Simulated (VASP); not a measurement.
Level of theory: PBE GGA, VASP's PBE PAW potentials (set 64) (plane waves; VASP).

Input for VASP

INCAR:
```
SYSTEM = C
PREC = Accurate; ENCUT = 520; LREAL = .FALSE.
LASPH = .TRUE.
EDIFF = 1E-8; NELM = 100; ALGO = Normal
ISMEAR = 0; SIGMA = 0.01
GGA = PE
LWAVE = .FALSE.; LCHARG = .FALSE.
LEPSILON = .TRUE.
```

### POSCAR
```
C
1
    0.0000000000     1.7747298574     1.7747298574
    1.7747298574     0.0000000000     1.7747298574
    1.7747298574     1.7747298574     0.0000000000
C
2
Direct
  0.0000000000   0.0000000000   0.0000000000
  0.2500000000   0.2500000000   0.2500000000
```

### KPOINTS
```
Automatic mesh
0
Gamma
13 13 13
0 0 0
```

POTCAR, in this order: C (PBE.64 set). Program: vasp_std.

Output

### OSZICAR
```
...
RMM:   4    -0.324746992128E+02    0.85974E-05   -0.87874E-05  2291   0.920E-02
RMM:   5    -0.324747018122E+02   -0.25994E-05   -0.11432E-06  2279   0.107E-02
RMM:   6    -0.324747019279E+02   -0.11569E-06    0.42095E-08  2270   0.139E-03
RMM:   7    -0.324747019531E+02   -0.25206E-07   -0.58800E-08  1815   0.204E-04
RMM:   8    -0.324747019514E+02    0.17289E-08   -0.95512E-09  1461   0.492E-05
 Linear response G [H, r] |phi>, progress :
  Direction:   2
       N       E                     dE             d eps       ncg     rms
RMM:   1    -0.361296011325E+02   -0.36130E+02   -0.55302E+01  2998   0.531E+01
RMM:   2    -0.330909123815E+02    0.30387E+01   -0.84530E-01  2124   0.962E+00
RMM:   3    -0.330976269002E+02   -0.67145E-02   -0.56041E-03  2291   0.709E-01
RMM:   4    -0.330976951631E+02   -0.68263E-04   -0.52759E-05  2357   0.774E-02
RMM:   5    -0.330976969509E+02   -0.17878E-05   -0.84892E-07  2323   0.835E-03
RMM:   6    -0.330976970132E+02   -0.62308E-07   -0.31219E-09  2341   0.106E-03
RMM:   7    -0.330976970216E+02   -0.84199E-08   -0.88241E-08  1777   0.144E-04
 Linear response G [H, r] |phi>, progress :
  Direction:   3
       N       E                     dE             d eps       ncg     rms
RMM:   1    -0.258746827818E+02   -0.25875E+02    0.17399E+01  2966   0.517E+01
RMM:   2    -0.224002638053E+02    0.34744E+01   -0.96644E-01  2090   0.102E+01
RMM:   3    -0.224208274738E+02   -0.20564E-01   -0.23897E-04  2172   0.788E-01
RMM:   4    -0.224217119525E+02   -0.88448E-03    0.94108E-04  2274   0.101E-01
RMM:   5    -0.224218017334E+02   -0.89781E-04    0.24606E-04  2212   0.150E-02
RMM:   6    -0.224218220140E+02   -0.20281E-04    0.52342E-05  2136   0.238E-03
RMM:   7    -0.224218260673E+02   -0.40533E-05    0.11457E-05  1633   0.470E-04
RMM:   8    -0.224218266614E+02   -0.59411E-06    0.26310E-07  1369   0.989E-05
RMM:   9    -0.224218272321E+02   -0.57064E-06   -0.32227E-05  1261   0.493E-05
RMM:  10    -0.224218274146E+02   -0.18259E-06   -0.17933E-06  1060   0.384E-05
RMM:  11    -0.224218274351E+02   -0.20456E-07    0.70402E-07   828   0.371E-05
RMM:  12    -0.224218274352E+02   -0.97511E-10    0.00000E+00   558   0.371E-05
 Linear response to external field (no local field effect), progress :
  Direction:   1
       N       E                     dE             d eps       ncg     rms          rms(c)
RMM:   1    -0.179855776030E+00   -0.17986E+00   -0.66424E-01  2741   0.283E+00
RMM:   2    -0.183860639807E+00   -0.40049E-02   -0.13911E-03  2110   0.342E-01
RMM:   3    -0.183871827303E+00   -0.11187E-04   -0.95818E-06  2118   0.225E-02
RMM:   4    -0.183871912185E+00   -0.84883E-07   -0.76360E-08  2133   0.235E-03
RMM:   5    -0.183871912770E+00   -0.58445E-09   -0.71636E-10  1730   0.193E-04
 Linear response to external field (no local field effect), progress :
  Direction:   2
       N       E                     dE             d eps       ncg     rms          rms(c)
RMM:   1    -0.177296918877E+00   -0.17730E+00   -0.63824E-01  2733   0.286E+00
RMM:   2    -0.181235937571E+00   -0.39390E-02   -0.13042E-03  2112   0.342E-01
RMM:   3    -0.181245608780E+00   -0.96712E-05   -0.87531E-06  2118   0.215E-02
RMM:   4    -0.181245684040E+00   -0.75260E-07   -0.63927E-08  2139   0.217E-03
RMM:   5    -0.181245684494E+00   -0.45414E-09   -0.59193E-10  1725   0.176E-04
 Linear response to external field (no local field effect), progress :
  Direction:   3
       N       E                     dE             d eps       ncg     rms          rms(c)
RMM:   1    -0.898583438585E-01   -0.89858E-01   -0.32252E-01  2735   0.211E+00
RMM:   2    -0.920120506936E-01   -0.21537E-02   -0.67048E-04  2108   0.241E-01
RMM:   3    -0.920182746450E-01   -0.62240E-05   -0.57669E-06  2111   0.163E-02
RMM:   4    -0.920183373281E-01   -0.62683E-07   -0.51233E-08  2163   0.175E-03
RMM:   5    -0.920183378296E-01   -0.50154E-09   -0.69929E-10  1579   0.158E-04
 Linear response to external field, progress :
  Direction:   1
       N       E                     dE             d eps       ncg     rms          rms(c)
RMM:   1    -0.149019789019E+00   -0.14902E+00   -0.54183E-01  6411   0.260E+00
RMM:   2    -0.152369632649E+00   -0.33498E-02   -0.11172E-03  4930   0.308E-01    0.699E-01
RMM:   3    -0.151836795148E+00    0.53284E-03   -0.74666E-04  4945   0.258E-01    0.417E-01
RMM:   4    -0.159607022813E+00   -0.77702E-02   -0.11090E-03  4895   0.327E-01    0.390E-02
RMM:   5    -0.160362248923E+00   -0.75523E-03   -0.19736E-05  4961   0.424E-02    0.349E-03
RMM:   6    -0.160393271111E+00   -0.31022E-04   -0.19402E-07  5213   0.471E-03    0.184E-03
RMM:   7    -0.160408020952E+00   -0.14750E-04   -0.11147E-07  5090   0.398E-03    0.179E-04
RMM:   8    -0.160408943703E+00   -0.92275E-06   -0.57543E-10  4756   0.260E-04    0.475E-05
RMM:   9    -0.160408902794E+00    0.40909E-07   -0.65190E-11  4137   0.104E-04    0.447E-06
 Linear response to external field, progress :
  Direction:   2
       N       E                     dE             d eps       ncg     rms          rms(c)
RMM:   1    -0.148993143957E+00   -0.14899E+00   -0.54156E-01  6422   0.260E+00
RMM:   2    -0.152369500936E+00   -0.33764E-02   -0.11246E-03  4930   0.309E-01    0.699E-01
RMM:   3    -0.151837710686E+00    0.53179E-03   -0.74706E-04  4945   0.258E-01    0.417E-01
RMM:   4    -0.159607081206E+00   -0.77694E-02   -0.11092E-03  4895   0.327E-01    0.390E-02
RMM:   5    -0.160362132444E+00   -0.75505E-03   -0.19727E-05  4961   0.424E-02    0.349E-03
RMM:   6    -0.160393271413E+00   -0.31139E-04   -0.19378E-07  5208   0.471E-03    0.184E-03
RMM:   7    -0.160408010552E+00   -0.14739E-04   -0.11144E-07  5092   0.398E-03    0.179E-04
RMM:   8    -0.160408935645E+00   -0.92509E-06   -0.57651E-10  4756   0.261E-04    0.476E-05
RMM:   9    -0.160408894353E+00    0.41293E-07   -0.70137E-11  4151   0.104E-04    0.448E-06
 Linear response to external field, progress :
  Direction:   3
       N       E                     dE             d eps       ncg     rms          rms(c)
RMM:   1    -0.148998102062E+00   -0.14900E+00   -0.54161E-01  6423   0.260E+00
RMM:   2    -0.152369507008E+00   -0.33714E-02   -0.11241E-03  4930   0.309E-01    0.699E-01
RMM:   3    -0.151837713028E+00    0.53179E-03   -0.74702E-04  4945   0.258E-01    0.417E-01
RMM:   4    -0.159607094017E+00   -0.77694E-02   -0.11092E-03  4895   0.327E-01    0.390E-02
RMM:   5    -0.160362133788E+00   -0.75504E-03   -0.19729E-05  4961   0.424E-02    0.349E-03
RMM:   6    -0.160393271571E+00   -0.31138E-04   -0.19371E-07  5205   0.470E-03    0.184E-03
RMM:   7    -0.160408011271E+00   -0.14740E-04   -0.11144E-07  5089   0.398E-03    0.179E-04
RMM:   8    -0.160408936320E+00   -0.92505E-06   -0.57620E-10  4751   0.261E-04    0.476E-05
RMM:   9    -0.160408894986E+00    0.41334E-07   -0.59528E-11  4135   0.104E-04    0.448E-06
```

OUTCAR:
```
------------------------ aborting loop because EDIFF is reached ----------------------------------------

 HEAD OF MICROSCOPIC STATIC DIELECTRIC TENSOR (INDEPENDENT PARTICLE, excluding Hartree and local field effects)
 ------------------------------------------------------
           5.932798    -0.000000    -0.000000
           0.000000     5.932798    -0.000000
           0.000000    -0.000000     5.932798
 ------------------------------------------------------

 MACROSCOPIC STATIC DIELECTRIC TENSOR (including local field effects in DFT)
 ------------------------------------------------------
           5.826575     0.000000    -0.000000
          -0.000000     5.826575     0.000000
          -0.000000     0.000000     5.826575
 ------------------------------------------------------

 PIEZOELECTRIC TENSOR (including local field effects)  for field in x, y, z        (e  Angst)
          XX          YY          ZZ          XY          YZ          ZX
  --------------------------------------------------------------------------------
  x     0.00000     0.00000    -0.00000     0.00000     0.00000     0.00000
  y     0.00000     0.00000    -0.00000     0.00000     0.00000    -0.00000
  z     0.00000     0.00000     0.00000     0.00000     0.00000     0.00000

 PIEZOELECTRIC TENSOR (including local field effects)  for field in x, y, z        (C/m^2)
          XX          YY          ZZ          XY          YZ          ZX
  --------------------------------------------------------------------------------
  x     0.00000     0.00000    -0.00000     0.00000     0.00000     0.00000
  y     0.00000     0.00000    -0.00000     0.00000     0.00000    -0.00000
  z     0.00000     0.00000     0.00000     0.00000     0.00000     0.00000

 BORN EFFECTIVE CHARGES (including local field effects) (in |e|, cummulative output)
 ---------------------------------------------------------------------------------
 ion    1
    1    -0.00000    -0.00000    -0.00000
    2    -0.00000     0.00000    -0.00000
    3     0.00000     0.00000    -0.00000
 ion    2
    1     0.00000     0.00000     0.00000
    2     0.00000     0.00000     0.00000
    3     0.00000     0.00000     0.00000
```
(Selected blocks of OUTCAR.)

The compound is C in the diamond structure. This cell is one point of a volume scan, at 0.98 of the reference volume.
